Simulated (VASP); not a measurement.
Given:

```
CELL_PARAMETERS angstrom
      0.00000     2.27033     2.33072
      2.24038     0.00000     2.33072
      2.24038     2.27033     0.00000
ATOMIC_POSITIONS crystal
  B  0.00000 0.00000 0.00000
  P  0.22829 0.27171 0.27171
```

Method: PBE GGA, VASP's PBE PAW potentials (set 64) (plane waves; VASP 6.6.1). Run with 520 eV cut-off, 9×9×9 Γ-centred mesh, Gaussian smearing of 0.050 eV, potentials B P.

### Question
Give the stress tensor in GPa (positive for a compressed cell).

### Answer

```
 3.12   0.00   0.00
 0.00   0.98  -4.50
 0.00  -4.50  -6.33
```
The pressure is its mean diagonal, -0.74 GPa.

The compound is BP in the zinc blende structure. The cell was not relaxed at this level, atoms are displaced from their ideal sites.
